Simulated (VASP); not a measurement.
Consider the following.

```
CELL_PARAMETERS angstrom
      4.40114     0.00000     0.00000
      0.00000     3.11208     0.00000
      0.00000     0.00000    24.40864
ATOMIC_POSITIONS crystal
  Al 0.00000 0.00000 0.65937
  Al 0.50000 0.50000 0.59562
  Al 0.00000 0.00000 0.53187
  Al 0.50000 0.50000 0.46813
  Al 0.00000 0.00000 0.40438
  Al 0.50000 0.50000 0.34063
  N  0.25000 0.00000 0.59562
  N  0.75000 0.50000 0.65937
  N  0.25000 0.00000 0.46813
  N  0.75000 0.50000 0.53187
  N  0.25000 0.00000 0.34063
  N  0.75000 0.50000 0.40438
```

All values below come from PBE GGA, VASP's PBE PAW potentials (set 64) (plane waves; VASP 6.6.1). Settings: PREC = Normal, EDIFF = 1E-5, 450 eV cut-off, 5×7×1 Γ-centred mesh, Gaussian smearing of 0.050 eV, potentials Al N.

Q: The ions are relaxed. Give the cell that the relaxation ends in.

A: 
```
CELL_PARAMETERS angstrom
      4.40114     0.00000     0.00000
      0.00000     3.11208     0.00000
      0.00000     0.00000    24.40864
ATOMIC_POSITIONS crystal
  Al 0.96140 0.00000 0.65116
  Al 0.50518 0.50000 0.59776
  Al 0.00609 0.00000 0.53125
  Al 0.50609 0.50000 0.46875
  Al 0.00518 0.00000 0.40224
  Al 0.46140 0.50000 0.34884
  N  0.25872 0.00000 0.59615
  N  0.76329 0.50000 0.65912
  N  0.25531 0.00000 0.46786
  N  0.75531 0.50000 0.53214
  N  0.26329 0.00000 0.34088
  N  0.75872 0.50000 0.40385
```

Q: How much energy does the relaxation gain?

A: The energy (σ→0) changes by -80.7 meV/atom, in 14 ionic steps.

The cell is a thin slab with vacuum, built from AlN (zinc blende, a metastable form; wurtzite is the usual one): (110) face.
